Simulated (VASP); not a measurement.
A 71-atom supercell of SiO2 (quartz) holds Si vacancy in charge state +1. It is relaxed twice, with the total moment held at 1 and at 3 μB. These are PBE GGA, VASP's PBE PAW potentials (set 64) (plane waves; VASP) values and carry that method's errors. Numerical set-up: PREC = Normal, LREAL = Auto, ISYM = 0, NELECT = 379.0, EDIFF = 1E-5, 400 eV cut-off, 1×1×1 Γ-centred mesh, Gaussian smearing of 0.050 eV, potentials Si O.

The cell is charged, with a uniform compensating background. The supercell is sampled at Γ alone, which is coarse: total energies, pressure and levels can be off, energies of defects by several tenths of an eV.

**Question.** Which spin state lies lower, and by how much?

**Answer.** The state with 3 μB lies lower, by 0.25 eV.

The cell is a supercell with a defect, built from SiO2 (quartz).
